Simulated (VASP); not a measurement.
Calculation: PBE GGA, VASP's PBE PAW potentials (set 64) (plane waves; VASP 6.6.1).

VASP ran on this input.

### INCAR
```
# general
SYSTEM   =  HgSe
PREC     =  Accurate
ENCUT    =  500
LREAL    =  .FALSE.
LASPH    =  .TRUE.

# electronic loop
EDIFF    =  1E-6
NELM     =  100
ALGO     =  Normal
LMAXMIX  =  6

# smearing
ISMEAR   =  1
SIGMA    =  0.1

# functional
GGA      =  PE

# ions
IBRION   =  2
NSW      =  40
ISIF     =  3
EDIFFG   =  -0.02
PSTRESS  =  450

# output
LWAVE    =  .FALSE.
LCHARG   =  .FALSE.
```

File KPOINTS:
```
K-points
0
G
  11 11 11
```

### POSCAR
```
HgSe
1.0
  0.0000000000   2.7496432023   2.7496432023
  2.7496432023   0.0000000000   2.7496432023
  2.7496432023   2.7496432023   0.0000000000
Hg Se
1 1
direct
  0.0000000000   0.0000000000   0.0000000000
  0.2500000000   0.2500000000   0.2500000000
```

POTCAR, in this order: Hg Se (PBE.64 set). Program: vasp_std.

The run wrote:

### OSZICAR
```
       N       E                     dE             d eps       ncg     rms          rms(c)
DAV:   1     0.117977955724E+03    0.11798E+03   -0.89449E+03  1480   0.124E+03
DAV:   2     0.139245151919E+01   -0.11659E+03   -0.11150E+03  1656   0.294E+02
DAV:   3    -0.254928217976E+01   -0.39417E+01   -0.39251E+01  1756   0.565E+01
DAV:   4    -0.256522377813E+01   -0.15942E-01   -0.15940E-01  1561   0.366E+00
DAV:   5    -0.256529874968E+01   -0.74972E-04   -0.74971E-04  1761   0.233E-01    0.179E+01
DAV:   6    -0.221416215946E+01    0.35114E+00   -0.63333E-01  1815   0.136E+01    0.121E+01
DAV:   7    -0.218621138577E+01    0.27951E-01   -0.29235E-01  1556   0.503E+00    0.266E+00
DAV:   8    -0.218067963096E+01    0.55318E-02   -0.47794E-02  1581   0.344E+00    0.361E-01
DAV:   9    -0.218043521226E+01    0.24442E-03   -0.46705E-03  1611   0.891E-01    0.151E-01
DAV:  10    -0.218045006492E+01   -0.14853E-04   -0.14418E-04  1631   0.172E-01    0.333E-02
DAV:  11    -0.218045917033E+01   -0.91054E-05   -0.15255E-05  1566   0.348E-02    0.858E-03
DAV:  12    -0.218046068889E+01   -0.15186E-05   -0.25611E-06  1552   0.229E-02    0.264E-03
DAV:  13    -0.218046092926E+01   -0.24036E-06   -0.55079E-07  1081   0.907E-03
   1 F= 0.94973370E+01 E0= 0.94973194E+01  d E =0.949734E+01
```

File OUTCAR:
```
------------------------ aborting loop because EDIFF is reached ----------------------------------------
  FORCE on cell =-STRESS in cart. coord.  units (eV):
  Direction    XX          YY          ZZ          XY          YZ          ZX
  --------------------------------------------------------------------------------------
  Total       11.6754878     11.6754878     11.6754878      0.0000000      0.0000000      0.0000000
  in kB      449.9109817    449.9109817    449.9109817      0.0000000      0.0000000      0.0000000
  external PRESSURE =      -0.0890183 kB  Pullay stress =     450.0000000 kB
  volume of cell :       41.58
      direct lattice vectors                 reciprocal lattice vectors
     0.000000000  2.749643202  2.749643202    -0.181841775  0.181841775  0.181841775
     2.749643202  0.000000000  2.749643202     0.181841775 -0.181841775  0.181841775
     2.749643202  2.749643202  0.000000000     0.181841775  0.181841775 -0.181841775
  FREE ENERGIE OF THE ION-ELECTRON SYSTEM (eV)
  ---------------------------------------------------
  free  energy   TOTEN  =        -2.1804609293 eV

  energy  without entropy=       -2.1805138132  energy(sigma->0) =       -2.18047856
  enthalpy is  TOTEN    =         9.4973369848 eV   P V=       11.6777979140

 reached required accuracy - stopping structural energy minimisation
```
(Selected blocks of OUTCAR.)

The compound is HgSe in the zinc blende structure. It was relaxed first under an external pressure of 45 GPa.
